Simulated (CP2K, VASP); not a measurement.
An input for CP2K (PBE, GPW, DZVP-MOLOPT-SR-GTH basis, GTH-PBE potentials (GTH_POTENTIALS)):

```
&GLOBAL
  PROJECT run
  RUN_TYPE ENERGY_FORCE
  PRINT_LEVEL MEDIUM
&END GLOBAL
&FORCE_EVAL
  METHOD Quickstep
  STRESS_TENSOR ANALYTICAL
  &DFT
    BASIS_SET_FILE_NAME BASIS_MOLOPT
    POTENTIAL_FILE_NAME GTH_POTENTIALS
    &QS
      METHOD GPW
      EPS_DEFAULT 1E-11
    &END QS
    &MGRID
      CUTOFF 600
      REL_CUTOFF 50
      NGRIDS 5
    &END MGRID
    &SCF
      SCF_GUESS ATOMIC
      EPS_SCF 1E-7
      MAX_SCF 100
      ADDED_MOS 7
      &DIAGONALIZATION
        ALGORITHM STANDARD
      &END DIAGONALIZATION
      &MIXING
        METHOD BROYDEN_MIXING
        ALPHA 0.4
        NBUFFER 8
        BETA 1.5
      &END MIXING
      &SMEAR ON
        METHOD FERMI_DIRAC
        ELECTRONIC_TEMPERATURE [K] 580.23
      &END SMEAR
    &END SCF
    &KPOINTS
      SCHEME MONKHORST-PACK 5 5 4
      GAMMA_CENTERED T
    &END KPOINTS
    &XC
      &XC_FUNCTIONAL PBE
      &END XC_FUNCTIONAL
    &END XC
    &PRINT
      &MO
        EIGENVALUES T
        OCCUPATION_NUMBERS T
        NDIGITS 8
        FILENAME mo
        &EACH
          QS_SCF 0
        &END EACH
        ADD_LAST NUMERIC
      &END MO
      &MULLIKEN ON
      &END MULLIKEN
    &END PRINT
  &END DFT
  &SUBSYS
    &CELL
      ABC 3.82200000 3.82200000 4.06700000
      ALPHA_BETA_GAMMA 90.00000000 90.00000000 90.00000000
      PERIODIC XYZ
    &END CELL
    &COORD
      SCALED
      Ti       0.50000000     0.50000000     0.53800000
      Pb       0.00000000     0.00000000     0.00000000
      O        0.50000000     0.50000000     0.11200000
      O        0.00000000     0.50000000     0.61200000
      O        0.50000000     0.00000000     0.61200000
    &END COORD
    &KIND Ti
      BASIS_SET DZVP-MOLOPT-SR-GTH-q12
      POTENTIAL GTH-PBE-q12
    &END KIND
    &KIND Pb
      BASIS_SET DZVP-MOLOPT-SR-GTH-q4
      POTENTIAL GTH-PBE-q4
    &END KIND
    &KIND O
      BASIS_SET DZVP-MOLOPT-SR-GTH-q6
      POTENTIAL GTH-PBE-q6
    &END KIND
  &END SUBSYS
  &PRINT
    &FORCES ON
    &END FORCES
    &STRESS_TENSOR ON
    &END STRESS_TENSOR
  &END PRINT
&END FORCE_EVAL
```

Question: Write the VASP files for the same calculation.

Answer: One set of files that does it:

**POSCAR**
```
PbTiO3
3.8220
  1.0000000000   0.0000000000   0.0000000000
  0.0000000000   1.0000000000   0.0000000000
  0.0000000000   0.0000000000   1.0641025641
Ti Pb O
1 1 3
Cart
  0.5000000000   0.5000000000   0.5724871795
  0.0000000000   0.0000000000   0.0000000000
  0.5000000000   0.5000000000   0.1191794872
  0.0000000000   0.5000000000   0.6512307692
  0.5000000000   0.0000000000   0.6512307692
```

KPOINTS:
```
Automatic mesh
0
Gamma
5 5 4
```

INCAR:
```
! general
SYSTEM  = PbTiO3
PREC    = Accurate
ENCUT   = 400
LREAL   = .FALSE.
LASPH   = .TRUE.   ! aspherical one-centre terms

! electronic loop
EDIFF   = 1E-6   ! SCF stop (eV)
NELM    = 100
ALGO    = Normal   ! blocked Davidson
LMAXMIX = 4

! smearing
ISMEAR  = -1   ! Fermi-Dirac
SIGMA   = 0.05   ! width (eV)

! functional
GGA     = PE

! ions
ISIF    = 2   ! forces and stress, cell fixed

! output
LWAVE   = .FALSE.
LCHARG  = .FALSE.
```

POTCAR, in this order: Ti_sv Pb_d O (PBE.64 set). Program: vasp_std.

The two runs describe the same crystal, functional and task. Each code takes its own potentials, basis and convergence tests.

The structure is a typed PbTiO3 crystal (P4mm). The cell was not relaxed at this level, and its volume differs by -5.9 % from the start's.
